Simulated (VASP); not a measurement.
The cell holds one NaF (rock salt) (100) slab, with vacuum along c, ions free to move until forces fall under 0.03 eV/Å, no reconstruction beyond this cell, dipole correction on. Ionisation potential and electron affinity count from the cell's own band edges, surface states included.

Input:

```yaml
crystal:
  lattice:
    - [3.31960, 0.00000, 0.00000]
    - [0.00000, 3.31960, 0.00000]
    - [0.00000, 0.00000, 24.59859]
  atoms:
    - { symbol: Na, position: [0.00000, 0.50000, 0.35732] }
    - { symbol: Na, position: [0.50000, 0.00000, 0.45227] }
    - { symbol: Na, position: [0.00000, 0.50000, 0.54773] }
    - { symbol: Na, position: [0.50000, 0.00000, 0.64268] }
    - { symbol: F, position: [0.00000, 0.50000, 0.45221] }
    - { symbol: F, position: [0.50000, 0.00000, 0.35645] }
    - { symbol: F, position: [0.00000, 0.50000, 0.64355] }
    - { symbol: F, position: [0.50000, 0.00000, 0.54779] }
```

Calculation: PBE GGA, VASP's PBE PAW potentials (set 64) (plane waves; VASP). Run with 450 eV cut-off, 6×6×1 Γ-centred mesh, Gaussian smearing of 0.050 eV, potentials Na_pv F.

Slab and bulk use different k-meshes, so the surface energy is good to a few per cent at best.

Predict its surface energy, ionisation potential, electron affinity, band gap (on the k-mesh).

The surface energy is 0.27 J/m². The ionisation potential is 6.78 eV. The electron affinity is 1.16 eV. The band gap (on the k-mesh) comes out as 5.62 eV.

The cell is a thin slab with vacuum, built from NaF (rock salt): (100) face.
